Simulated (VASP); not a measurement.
Output of a VASP run:

**OSZICAR**
```
       N       E                     dE             d eps       ncg     rms          rms(c)
DAV:   1     0.591480228853E+00    0.59148E+00   -0.69980E+02  3455   0.413E+02
DAV:   2    -0.177926885499E+01   -0.23707E+01   -0.22638E+01  4890   0.592E+01
DAV:   3    -0.190248035656E+01   -0.12321E+00   -0.12266E+00  4335   0.926E+00
DAV:   4    -0.190632448068E+01   -0.38441E-02   -0.38433E-02  4600   0.143E+00
DAV:   5    -0.190635932177E+01   -0.34841E-04   -0.34841E-04  4390   0.131E-01    0.233E-01
DAV:   6    -0.190521526502E+01    0.11441E-02   -0.28926E-04  5735   0.109E-01    0.132E-01
DAV:   7    -0.190465862564E+01    0.55664E-03   -0.69794E-04  6320   0.166E-01    0.279E-02
DAV:   8    -0.190465784602E+01    0.77962E-06   -0.84018E-06  3530   0.356E-02
   1 F= -.19046578E+01 E0= -.19046722E+01  d E =0.431468E-04
```

### OUTCAR
```
------------------------ aborting loop because EDIFF is reached ----------------------------------------
  FORCE on cell =-STRESS in cart. coord.  units (eV):
  Direction    XX          YY          ZZ          XY          YZ          ZX
  --------------------------------------------------------------------------------------
  Total       -0.0738527     -0.0727910     -0.0647902      0.0000000      0.0000000      0.0000000
  in kB       -5.6458788     -5.5647142     -4.9530650      0.0000000      0.0000000      0.0000000
  external PRESSURE =      -5.3878860 kB  Pullay stress =       0.0000000 kB
  volume of cell :       20.96
      direct lattice vectors                 reciprocal lattice vectors
    -1.745401000  1.741406000  1.723814000     0.000000000  0.287124312  0.290054495
     1.745401000 -1.741406000  1.723814000     0.286467121  0.000000000  0.290054495
     1.745401000  1.741406000 -1.723814000     0.286467121  0.287124312  0.000000000
 POSITION                                       TOTAL-FORCE (eV/Angst)
 -----------------------------------------------------------------------------------
      0.00000      0.00000      0.00000         0.000000      0.000000      0.000000
 -----------------------------------------------------------------------------------
    total drift:                               -0.000000     -0.000000      0.000000
  FREE ENERGIE OF THE ION-ELECTRON SYSTEM (eV)
  ---------------------------------------------------
  free  energy   TOTEN  =        -1.9046578460 eV

  energy  without entropy=       -1.9047009928  energy(sigma->0) =       -1.90467223
```
(Selected blocks of OUTCAR.)

### POSCAR
```
Li
1
   -1.7454010000     1.7414060000     1.7238140000
    1.7454010000    -1.7414060000     1.7238140000
    1.7454010000     1.7414060000    -1.7238140000
Li
1
Direct
  0.0000000000   0.0000000000   0.0000000000
```

Question: Write an INCAR and KPOINTS that could have produced this output.

Answer: This is not unique; one that fits is the input of the run itself, PBE GGA, plane waves, VASP's PBE PAW potentials (set 64).

KPOINTS:
```
Automatic mesh
0
Gamma
13 13 13
0 0 0
```

### INCAR
```
ALGO  =  Normal
EDIFF  =  1E-6
ENCUT  =  520
GGA  =  PE
ISIF  =  2
ISMEAR  =  1
LASPH  =  .True.
LCHARG  =  .False.
LREAL  =  .False.
LWAVE  =  .False.
NELM  =  100
PREC  =  Accurate
SIGMA  =  0.1
SYSTEM  =  Li
```

POTCAR, in this order: Li_sv (PBE.64 set). Program: vasp_std.

The compound is Li in the bcc structure. The cell was not relaxed at this level, and the lattice is slightly strained from cubic to body-centred orthorhombic (Immm).
